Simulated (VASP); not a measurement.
# Bi2Se3 (Paraguanajuatite): what each functional gives for the gap

Aim: the gap of Bi2Se3 (Paraguanajuatite) on one structure at many levels of theory. The starting structure is a measured crystal structure from the Crystallography Open Database. The atoms were first relaxed with LDA in that cell, in a run that isn't shown, and the relaxed structure is the one below. Meshes and data sets differ where the inputs say so.

Method: Kohn-Sham DFT with plane waves and PAW; LDA, PBE, r2SCAN, TB-mBJ, LDA + spin-orbit coupling, r2SCAN + spin-orbit coupling, TB-mBJ + spin-orbit coupling and HSE06, in VASP 6.6.1.

## (1) The structure

The structure is trigonal, space group R-3m (No. 166). Conventional cell: a = 4.143 Å, b = 4.143 Å, c = 28.636 Å, α = 90.00°, β = 90.00°, γ = 120.00°. Nearest to Bi lie 6 Se at 2.86 to 3.06 Å. Se has 3 Bi at 2.86 Å nearest. Nearest to Se lie 6 Bi at 3.06 Å. Farther neighbours and most contacts between anions are not listed.

## (2) Bands with LDA

LDA, the lowest rung, knows the local density alone.

Contents of INCAR:

```
SYSTEM = Bi2Se3
PREC = Accurate
ENCUT = 350
EDIFF = 1E-06
NELM = 100
ISMEAR = 0
SIGMA = 0.03
LREAL = .FALSE.
ALGO = Normal
GGA = CA
NBANDS = 39
LORBIT = 11
LWAVE = .FALSE.
LCHARG = .FALSE.
KPAR = 8
LASPH = .TRUE.
```

Contents of POSCAR:

```
Bi2Se3
1.0
   -4.1430000000      0.0000000000      0.0000000000
    2.0715000000     -3.5879432479      0.0000000000
    2.0715000000      1.1959810826      9.5453333333
Bi Se
2 3
Direct
    0.2001387803      0.6000693902      0.8002081705
    0.7998612197      0.3999306098      0.1997918295
    0.5753992533      0.7876996266      0.3630988799
    0.4246007467      0.2123003734      0.6369011201
    0.0000000000      0.0000000000      0.0000000000
```

Contents of KPOINTS:

```
Automatic mesh
0
Gamma
6 6 6
0 0 0
```

Contents of KPOINTS_OPT:

```
Line mode
8
Line-mode
Reciprocal
  0.00000000   0.00000000   0.00000000 GAMMA
  0.00000000  -0.50000000   0.00000000 L

  0.00000000  -0.50000000   0.00000000 L
 -0.35426507  -0.32286747   0.17713253 B1

 -0.32286747  -0.32286747  -0.17713253 B
  0.00000000   0.00000000  -0.50000000 Z

  0.00000000   0.00000000  -0.50000000 Z
  0.00000000   0.00000000   0.00000000 GAMMA

  0.00000000   0.00000000   0.00000000 GAMMA
 -0.33856627  -0.33856627   0.33856627 X

 -0.33856627  -0.32286747   0.00000000 Q
 -0.50000000   0.00000000   0.00000000 F

 -0.50000000   0.00000000   0.00000000 F
 -0.48430120   0.00000000  -0.17713253 P1

 -0.48430120   0.00000000  -0.17713253 P1
  0.00000000   0.00000000  -0.50000000 Z

  0.00000000  -0.50000000   0.00000000 L
  0.00000000  -0.48430120  -0.33856627 P
```

The projector-augmented-wave data sets are Bi_d and Se (LDA family, release 64).

The run is started by

```console
> mpirun -np 8 vasp_std
```

What it wrote:

```text
[banner, memory and clock lines left out]
running    8 mpi-ranks, on    1 nodes
 distrk:  each k-point on    1 cores,    8 groups
 distr:  one band on    1 cores,    1 groups

 POSCAR found type information on POSCAR BiSe
 POSCAR found :  2 types and       5 ions
|                                                                             |
|           W    W    AA    RRRRR   N    N  II  N    N   GGGG   !!!           |
|           W    W   A  A   R    R  NN   N  II  NN   N  G    G  !!!           |
|           W    W  A    A  R    R  N N  N  II  N N  N  G       !!!           |
|           W WW W  AAAAAA  RRRRR   N  N N  II  N  N N  G  GGG   !            |
|           WW  WW  A    A  R   R   N   NN  II  N   NN  G    G                |
|           W    W  A    A  R    R  N    N  II  N    N   GGGG   !!!           |
|                                                                             |
|     For optimal performance we recommend to set                             |
|       NCORE = 2 up to number-of-cores-per-socket                            |
|     NCORE specifies how many cores store one orbital (NPAR=cpu/NCORE).      |
|     This setting can greatly improve the performance of VASP for DFT.       |
|     The default, NCORE=1 might be grossly inefficient on modern             |
|     multi-core architectures or massively parallel machines. Do your        |
|     Unfortunately you need to use the default for GW and RPA                |
|     calculations (for HF NCORE is supported but not extensively tested      |
|     yet).                                                                   |
|                                                                             |

 LDA part: xc-table for (Slater(with rela. corr.)+CA(PZ))
 , standard interpolation
 POSCAR, INCAR and KPOINTS ok, starting setup
 FFT: planning ... GRIDC
 FFT: planning ... GRID_SOFT
 FFT: planning ... GRID
 WAVECAR not read
 entering main loop
       N       E                     dE             d eps       ncg     rms          rms(c)
DAV:   1     0.405498960482E+03    0.40550E+03   -0.17780E+04  2496   0.966E+02
DAV:   2     0.224009792674E+02   -0.38310E+03   -0.36130E+03  2612   0.299E+02
DAV:   3    -0.224616014750E+02   -0.44863E+02   -0.43439E+02  3082   0.117E+02
DAV:   4    -0.241368586338E+02   -0.16753E+01   -0.16690E+01  2955   0.252E+01
DAV:   5    -0.241972217395E+02   -0.60363E-01   -0.60357E-01  3522   0.438E+00    0.527E+00
DAV:   6    -0.234141983960E+02    0.78302E+00   -0.72795E-01  3550   0.596E+00    0.329E+00
DAV:   7    -0.234021446633E+02    0.12054E-01   -0.26905E-01  2862   0.195E+00    0.176E+00
DAV:   8    -0.233973346671E+02    0.48100E-02   -0.36624E-02  2969   0.899E-01    0.486E-01
DAV:   9    -0.233965700374E+02    0.76463E-03   -0.23404E-03  3271   0.270E-01    0.107E-01
DAV:  10    -0.233965686485E+02    0.13890E-05   -0.39205E-04  2956   0.954E-02    0.483E-02
DAV:  11    -0.233965717383E+02   -0.30898E-05   -0.49489E-05  3146   0.422E-02    0.218E-02
DAV:  12    -0.233965748249E+02   -0.30866E-05   -0.18966E-05  2661   0.172E-02    0.685E-03
DAV:  13    -0.233965746254E+02    0.19947E-06   -0.12782E-06  2050   0.698E-03
   1 F= -.23396575E+02 E0= -.23396567E+02  d E =-.156615E-04
 Start KPOINTS_OPT (optional k-point list driver)
k-point batch [1-32\72]
       N       E                     dE             ncg
DAV:   1     0.121856649200E+04   -0.19598E+05     2496
DAV:   2    -0.109427461210E+05   -0.12161E+05     2604
DAV:   3    -0.123717432880E+05   -0.14290E+04     3067
DAV:   4    -0.124253242327E+05   -0.53581E+02     2948
DAV:   5    -0.124272494662E+05   -0.19252E+01     3557
DAV:   6    -0.124272866640E+05   -0.37198E-01     3323
DAV:   7    -0.124272874466E+05   -0.78268E-03     3581
DAV:   8    -0.124272874582E+05   -0.11598E-04     3084
DAV:   9    -0.124272874585E+05   -0.29950E-06     1910
[...]
k-point batch [65-72\72]
       N       E                     dE             ncg
DAV:   1     0.240989379792E+05   -0.93603E+04      624
DAV:   2     0.211116387348E+05   -0.29873E+04      664
DAV:   3     0.207774488584E+05   -0.33419E+03      751
DAV:   4     0.207659360166E+05   -0.11513E+02      744
DAV:   5     0.207654551465E+05   -0.48087E+00      914
DAV:   6     0.207654481984E+05   -0.69481E-02      824
DAV:   7     0.207654480162E+05   -0.18219E-03      921
DAV:   8     0.207654480134E+05   -0.27857E-05      736
DAV:   9     0.207654480133E+05   -0.10388E-06      473
```

Run time: 26 s. Hardware: 8 MPI ranks of AMD EPYC 7R43, shared host; peak memory 2 GiB; 3.3 min of CPU time.

The logs omit lines about the potential files and the build; timing stands in the text.

OUTCAR, selected parts (step 2):

```text
ion  position               nearest neighbor table
   1  0.200  0.600  0.800-   4 2.86   4 2.86   4 2.86   5 3.06   5 3.06   5 3.06
   2  0.800  0.400  0.200-   3 2.86   3 2.86   3 2.86   5 3.06   5 3.06   5 3.06
   3  0.575  0.788  0.363-   2 2.86   2 2.86   2 2.86
   4  0.425  0.212  0.637-   1 2.86   1 2.86   1 2.86
   5  0.000  0.000  0.000-   1 3.06   2 3.06   2 3.06   1 3.06   2 3.06   1 3.06

  LATTYP: Found a trigonal (rhomboedric) cell.
 ALAT       =     9.8404710987
 COS(alpha) =     0.9113725833

 Subroutine GETGRP returns: Found 12 space group operations
 (whereof 12 operations were pure point group operations)

The static configuration has the point symmetry D_3d.

 Found     32 irreducible k-points:

   k-points           NKPTS =     32   k-points in BZ     NKDIM =     32   number of bands    NBANDS=     39

   dimension x,y,z NGX =    28 NGY =   28 NGZ =   60
   dimension x,y,z NGXF=    56 NGYF=   56 NGZF=  120

   ENCUT  =  350.0 eV  25.72 Ry    5.07 a.u.   6.32  6.32 15.01*2*pi/ulx,y,z

   NELECT =      48.0000    total number of electrons

 k-points in reciprocal lattice and weights: Automatic mesh
   0.00000000  0.00000000  0.00000000       0.005
   0.16666667  0.00000000 -0.00000000       0.028
   0.33333333 -0.00000000 -0.00000000       0.028
   0.50000000 -0.00000000 -0.00000000       0.014
   0.00000000  0.16666667 -0.00000000       0.028
   0.16666667  0.16666667 -0.00000000       0.056
   0.33333333  0.16666667 -0.00000000       0.056
   0.00000000  0.33333333 -0.00000000       0.028
   0.16666667  0.33333333 -0.00000000       0.056
[...]
0.16666667  0.16666667  0.33333333       0.028
   0.00000000  0.00000000  0.50000000       0.005

 average (electrostatic) potential at core
       1-106.3662       2-106.3662       3 -59.3693       4 -59.3693       5 -59.2545

 E-fermi :   4.8739

 k-point     1 :       0.0000    0.0000    0.0000
  band No.  band energies     occupation
    ...
     20       3.0172      2.00000
     21       3.0172      2.00000
     22       3.6317      2.00000
     23       3.6317      2.00000
     24       4.8284      1.96815
     25       4.9195      0.03185
     26       6.1540      0.00000
     27       6.1540      0.00000
     28       6.8835      0.00000
     29       7.5096      0.00000
    ...

 k-point     2 :       0.1667    0.0000   -0.0000
  band No.  band energies     occupation
    ...
     20       2.9913      2.00000
     21       3.1915      2.00000
     22       3.4728      2.00000
     23       3.9589      2.00000
     24       4.2227      2.00000
     25       6.0259      0.00000
     26       6.4234      0.00000
     27       6.7105      0.00000
     28       7.1019      0.00000
     29       7.7286      0.00000
    ...

 k-point     3 :       0.3333   -0.0000   -0.0000
  band No.  band energies     occupation
    ...
     20       2.4861      2.00000
     21       2.5884      2.00000
     22       3.1916      2.00000
     23       3.3028      2.00000
     24       3.5183      2.00000
     25       6.3830      0.00000
     26       7.2570      0.00000
     27       7.6036      0.00000
     28       7.7021      0.00000
     29       8.1566      0.00000
    ...

  Total       -1.6264009     -1.6264009     -1.5269681     -0.0000000      0.0000000      0.0000000
  in kB      -18.3648169    -18.3648169    -17.2420517     -0.0000000      0.0000000      0.0000000
  external PRESSURE =     -17.9905618 kB  Pullay stress =       0.0000000 kB

  energy-cutoff  :      350.00
  volume of cell :      141.89
      direct lattice vectors                 reciprocal lattice vectors
    -4.143000000  0.000000000  0.000000000    -0.241370987 -0.139355604  0.069842157
     2.071500000 -3.587943248  0.000000000     0.000000000 -0.278711209  0.034921078
     2.071500000  1.195981083  9.545333333     0.000000000  0.000000000  0.104763235

 POSITION                                       TOTAL-FORCE (eV/Angst)
 -----------------------------------------------------------------------------------
      2.07150     -1.19598      7.63825         0.000000     -0.000000      0.006096
     -2.07150     -1.19598      1.90708        -0.000000      0.000000     -0.006096
     -0.00000     -2.39196      3.46590        -0.000000     -0.000000      0.002950
      0.00000     -0.00000      6.07943         0.000000      0.000000     -0.002950
      0.00000      0.00000      0.00000         0.000000      0.000000      0.000000
 -----------------------------------------------------------------------------------
    total drift:                               -0.000000      0.000000     -0.000000

  FREE ENERGIE OF THE ION-ELECTRON SYSTEM (eV)
  ---------------------------------------------------
  free  energy   TOTEN  =       -23.3965746254 eV

  energy  without entropy=      -23.3965589640  energy(sigma->0) =      -23.39656679

 total charge
# of ion       s       p       d       tot
------------------------------------------
    1        1.618   1.088   9.958  12.664
    2        1.618   1.088   9.958  12.664
    3        1.496   2.252   0.023   3.771
    4        1.496   2.252   0.023   3.771
    5        1.479   2.315   0.022   3.815
--------------------------------------------------
tot          7.707   8.996  19.983  36.685

[... 3 further parts left out ...]
```

Spin-orbit coupling is off here; with elements this heavy it can split and shift levels by tenths of an eV, and by up to about 1 eV where a band edge is a 6p state.

LDA gives a direct gap of 0.091 eV. Read at the sampled points alone, a gap this small can hide bands that cross between them, as inverted bands do.

## (3) Bands with PBE

PBE, the usual starting point, adds the gradient of the density.

Edit INCAR of step 2 so:

```diff
@@ -9,3 +9,3 @@
 ALGO = Normal
-GGA = CA
+GGA = PE
 NBANDS = 39
```

POSCAR is that of step 2.

KPOINTS is that of step 2.

KPOINTS_OPT is that of step 2.

The projector-augmented-wave data sets are Bi_d and Se (PBE family, release 64).

The run is started by

```console
> mpirun -np 8 vasp_std
```

What it wrote:

```text
[banner, memory and clock lines left out]
running    8 mpi-ranks, on    1 nodes
[...]
[... a notice as in an earlier step ...]

 LDA part: xc-table for (Slater+PW92), standard interpolation
 POSCAR, INCAR and KPOINTS ok, starting setup
[...]
entering main loop
       N       E                     dE             d eps       ncg     rms          rms(c)
DAV:   1     0.408042897337E+03    0.40804E+03   -0.17855E+04  2496   0.971E+02
DAV:   2     0.256422745675E+02   -0.38240E+03   -0.36059E+03  2612   0.299E+02
DAV:   3    -0.192358061740E+02   -0.44878E+02   -0.43460E+02  3077   0.117E+02
DAV:   4    -0.208771148647E+02   -0.16413E+01   -0.16356E+01  2955   0.249E+01
[...]
DAV:  12    -0.201501879551E+02   -0.32568E-04   -0.47910E-05  2910   0.280E-02    0.579E-03
DAV:  13    -0.201501890610E+02   -0.11059E-05   -0.25516E-06  2744   0.110E-02    0.360E-03
DAV:  14    -0.201501890661E+02   -0.51814E-08   -0.56050E-07  2096   0.407E-03
   1 F= -.20150189E+02 E0= -.20150189E+02  d E =-.492799E-09
 Start KPOINTS_OPT (optional k-point list driver)
k-point batch [1-32\72]
       N       E                     dE             ncg
DAV:   1     0.135224736164E+04   -0.19464E+05     2496
DAV:   2    -0.107971764229E+05   -0.12149E+05     2604
DAV:   3    -0.122251496569E+05   -0.14280E+04     3046
DAV:   4    -0.122775795435E+05   -0.52430E+02     2947
DAV:   5    -0.122794780939E+05   -0.18986E+01     3527
DAV:   6    -0.122795152210E+05   -0.37127E-01     3313
DAV:   7    -0.122795160194E+05   -0.79837E-03     3567
DAV:   8    -0.122795160313E+05   -0.11897E-04     3089
DAV:   9    -0.122795160316E+05   -0.30537E-06     1848
[...]
k-point batch [65-72\72]
       N       E                     dE             ncg
DAV:   1     0.241333431902E+05   -0.93259E+04      624
DAV:   2     0.211476341095E+05   -0.29857E+04      664
DAV:   3     0.208145947211E+05   -0.33304E+03      751
DAV:   4     0.208033502823E+05   -0.11244E+02      752
DAV:   5     0.208029111818E+05   -0.43910E+00      906
DAV:   6     0.208029044301E+05   -0.67516E-02      832
DAV:   7     0.208029042690E+05   -0.16115E-03      921
DAV:   8     0.208029042663E+05   -0.26253E-05      720
DAV:   9     0.208029042662E+05   -0.11185E-06      473
```

Elapsed: 29 s, on 8 MPI ranks; peak memory 2.3 GiB.

Parts of OUTCAR (step 3):

```text
  Total        2.0831828      2.0831828      2.3070280     -0.0000000     -0.0000000     -0.0000000
  in kB       23.5226566     23.5226566     26.0502478     -0.0000000     -0.0000000     -0.0000000
  external PRESSURE =      24.3651870 kB  Pullay stress =       0.0000000 kB

 POSITION                                       TOTAL-FORCE (eV/Angst)
 -----------------------------------------------------------------------------------
      2.07150     -1.19598      7.63825         0.000000     -0.000000      0.026140
     -2.07150     -1.19598      1.90708         0.000000      0.000000     -0.026140
     -0.00000     -2.39196      3.46590        -0.000000     -0.000000      0.158397
      0.00000     -0.00000      6.07943         0.000000      0.000000     -0.158397
      0.00000      0.00000      0.00000        -0.000000     -0.000000      0.000000
 -----------------------------------------------------------------------------------
    total drift:                               -0.000000      0.000000     -0.000000

  FREE ENERGIE OF THE ION-ELECTRON SYSTEM (eV)
  ---------------------------------------------------
  free  energy   TOTEN  =       -20.1501890661 eV

  energy  without entropy=      -20.1501890656  energy(sigma->0) =      -20.15018907

[... 2 parts as in an earlier step ...]

[... 1 further part left out ...]
[key lines of the parts left out:]
E-fermi :   5.0524
```

PBE gives a direct gap of 0.214 eV. The least gap is +0.123 eV from that of LDA.

## (4) Bands with r2SCAN

r2SCAN adds the kinetic-energy density, costs more than a GGA and is run with LASPH.

Edit INCAR of step 3 so:

```diff
@@ -9,3 +9,4 @@
 ALGO = Normal
-GGA = PE
+METAGGA = R2SCAN
+LASPH = .TRUE.
 NBANDS = 39
@@ -15,2 +16 @@
 KPAR = 8
-LASPH = .TRUE.
```

POSCAR is that of step 3.

KPOINTS is that of step 3.

KPOINTS_OPT is that of step 3.

The run is started by

```console
> mpirun -np 8 vasp_std
```

What it wrote:

```text
[banner, memory and clock lines left out]
running    8 mpi-ranks, on    1 nodes
[...]
[... a notice as in an earlier step ...]

|                                                                             |
|               ----> ADVICE to this user running VASP <----                  |
|                                                                             |
|     You enforced a specific xc type in the INCAR file but a different       |
|     [... a line on the potential file left out ...]
|     I HOPE YOU KNOW WHAT YOU ARE DOING!                                     |
|                                                                             |

 LDA part: xc-table for (None), standard interpolation
 POSCAR, INCAR and KPOINTS ok, starting setup
[...]
entering main loop
       N       E                     dE             d eps       ncg     rms          rms(c)
DAV:   1     0.268846550799E+03    0.26885E+03   -0.18244E+04  2496   0.993E+02
DAV:   2    -0.125108519808E+03   -0.39396E+03   -0.37136E+03  2627   0.307E+02
[...]
1 F= -.16201431E+03 E0= -.16201431E+03  d E =-.546407E-25
 Start KPOINTS_OPT (optional k-point list driver)
k-point batch [1-32\72]
       N       E                     dE             ncg
DAV:   1     0.913673772706E+03   -0.19903E+05     2496
DAV:   2    -0.116980865044E+05   -0.12612E+05     2605
DAV:   3    -0.131812125818E+05   -0.14831E+04     2994
DAV:   4    -0.132360521296E+05   -0.54840E+02     2986
DAV:   5    -0.132381822366E+05   -0.21301E+01     3544
DAV:   6    -0.132382215385E+05   -0.39302E-01     3337
DAV:   7    -0.132382226000E+05   -0.10615E-02     3569
DAV:   8    -0.132382226150E+05   -0.15044E-04     3187
DAV:   9    -0.132382226153E+05   -0.31329E-06     1854
[...]
k-point batch [65-72\72]
       N       E                     dE             ncg
DAV:   1     0.240190374631E+05   -0.94402E+04      624
DAV:   2     0.209197371986E+05   -0.30993E+04      664
DAV:   3     0.205735635675E+05   -0.34617E+03      743
DAV:   4     0.205616580701E+05   -0.11905E+02      768
DAV:   5     0.205611879787E+05   -0.47009E+00      921
DAV:   6     0.205611807598E+05   -0.72188E-02      848
DAV:   7     0.205611805686E+05   -0.19124E-03      936
DAV:   8     0.205611805655E+05   -0.31066E-05      728
DAV:   9     0.205611805654E+05   -0.12456E-06      480
```

The job ended after 1.7 min (8 MPI ranks; peak memory 2.4 GiB; 14 min of CPU time).

Parts of OUTCAR (step 4):

```text
  Total        1.0223633      1.0223633      1.3900191      0.0000000     -0.0000000     -0.0000000
  in kB       11.5442101     11.5442101     15.6956664      0.0000000     -0.0000000     -0.0000000
  external PRESSURE =      12.9280289 kB  Pullay stress =       0.0000000 kB

 POSITION                                       TOTAL-FORCE (eV/Angst)
 -----------------------------------------------------------------------------------
      2.07150     -1.19598      7.63825        -0.000000      0.000000     -0.110207
     -2.07150     -1.19598      1.90708         0.000000     -0.000000      0.110207
     -0.00000     -2.39196      3.46590        -0.000000      0.000000     -0.078744
      0.00000     -0.00000      6.07943         0.000000     -0.000000      0.078744
      0.00000      0.00000      0.00000         0.000000     -0.000000      0.000000
 -----------------------------------------------------------------------------------
    total drift:                               -0.000000      0.000000     -0.000000

  FREE ENERGIE OF THE ION-ELECTRON SYSTEM (eV)
  ---------------------------------------------------
  free  energy   TOTEN  =      -162.0143069909 eV

  energy  without entropy=     -162.0143069909  energy(sigma->0) =     -162.01430699

[... 2 parts as in an earlier step ...]

[... 1 further part left out ...]
[key lines of the parts left out:]
E-fermi :   4.9869
```

r2SCAN gives a direct gap of 0.481 eV. The least gap is +0.390 eV from that of LDA.

(Part 1 of 3 ends here.)

[Lines on the potential files, build, host, timing and source positions are cut from VASP's logs without a mark.]

[Logs are printed without paths, hosts, clocks, repeated set-up lines and the standing remarks that a program may print on its own settings, such as how far it seeks lower states.]

[Hosts, paths, dates, database ids (printed as entryN), source tags and the programs' standing remarks are cut or masked in the printed files.]
